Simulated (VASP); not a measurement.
A convergence study with VASP on CsI (space group no. 221 when undisturbed): a few settings are varied, all else stays as given below, so the limit is that of these other settings. One atom is moved off its site, so that forces are finite.

```yaml
crystal:
  lattice:
    - [4.55629, 0.00000, 0.00000]
    - [0.00000, 4.55629, 0.00000]
    - [0.00000, 0.00000, 4.55629]
  atoms:
    - { symbol: Cs, position: [0.00000, 0.00000, 0.01097] }
    - { symbol: I, position: [0.50000, 0.50000, 0.50000] }
```

Computed with PBEsol GGA, VASP's PBE PAW potentials (set 64) (plane waves; VASP). The last row used: 300 eV cut-off, 6×6×6 Γ-centred mesh, Fermi-Dirac smearing of 0.020 eV, potentials Cs_sv I.

Unless said otherwise, spin-orbit coupling is left out, though it shifts the bands of the heavy elements here. Gaps are read on the run's mesh, which can miss a band edge. E is the energy extrapolated to zero smearing, not the free energy.

```csv
setting,E (eV/atom),pressure (GPa),gap on the mesh (eV),irreducible k-points
SIGMA = 0.5,(withheld),(withheld),(withheld),40
SIGMA = 0.2,-2.8857,-0.36,3.726,40
SIGMA = 0.1,-2.8857,-0.36,3.726,40
SIGMA = 0.02,-2.8857,-0.36,3.726,40
```

Q: Fill in the missing entries.

A: 
- SIGMA = 0.5, E (eV/atom): -2.8652
- SIGMA = 0.5, pressure (GPa): -0.32
- SIGMA = 0.5, gap on the mesh (eV): 3.741

Left out are rungs that failed or repeat a setting and relaxations that didn't move; long series are thinned to 24 rows.

The structure is a typed CsI crystal (space group no. 221). The cell was not relaxed at this level, it is distorted from the ideal structure.
